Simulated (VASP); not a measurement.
A convergence study with VASP on PbS (rock salt): a few settings are varied, all else stays as given below, so the limit is that of these other settings. The cell's lengths are 1 % over those of the tabulated start and one atom is moved, so it is off equilibrium.

```
CELL_PARAMETERS angstrom
      0.00000     2.99970     2.99970
      2.99970     0.00000     2.99970
      2.99970     2.99970     0.00000
ATOMIC_POSITIONS crystal
  Pb 0.00000 0.00000 0.00000
  S  0.48990 0.51010 0.51010
```

All values below come from PBE GGA, VASP's PBE PAW potentials (set 64) (plane waves; VASP). The last row used: LREAL = Auto, 600 eV cut-off, 7×7×7 Γ-centred mesh, Gaussian smearing of 0.050 eV, potentials Pb_d S.

```csv
setting,E (eV/atom),pressure (GPa),plane waves
"ENCUT = 300, LREAL = .FALSE., PREC = Normal",-4.3834,-0.25,646
"ENCUT = 400, LREAL = .FALSE., PREC = Normal",-4.3852,0.20,990
"ENCUT = 500, LREAL = .FALSE., PREC = Normal",-4.3853,0.20,1383
"ENCUT = 600, LREAL = .FALSE., PREC = Normal",-4.3854,0.25,1823
"ENCUT = 500, LREAL = .FALSE., PREC = Accurate",-4.3853,0.20,1383
"ENCUT = 600, LREAL = .FALSE., PREC = Accurate",-4.3854,0.25,1823
"ENCUT = 300, LREAL = Auto, PREC = Normal",-4.3824,-0.24,646
"ENCUT = 400, LREAL = Auto, PREC = Normal",-4.3856,0.24,990
"ENCUT = 500, LREAL = Auto, PREC = Normal",-4.3860,0.29,1383
"ENCUT = 600, LREAL = Auto, PREC = Normal",-4.3880,0.04,1823
"ENCUT = 300, LREAL = Auto, PREC = Accurate",(withheld),(withheld),646
"ENCUT = 400, LREAL = Auto, PREC = Accurate",-4.3851,0.20,990
"ENCUT = 500, LREAL = Auto, PREC = Accurate",-4.3861,0.21,1383
"ENCUT = 600, LREAL = Auto, PREC = Accurate",-4.3860,0.23,1823
```

Task: Some entries are withheld; supply them.

Result: 
- ENCUT = 300, LREAL = Auto, PREC = Accurate, E (eV/atom): -4.3840
- ENCUT = 300, LREAL = Auto, PREC = Accurate, pressure (GPa): -0.26

Left out are rungs that failed or repeat a setting and relaxations that didn't move; long series are thinned to 24 rows.

The compound is PbS in the rock salt structure. The cell was not relaxed at this level, it is distorted from the ideal structure.
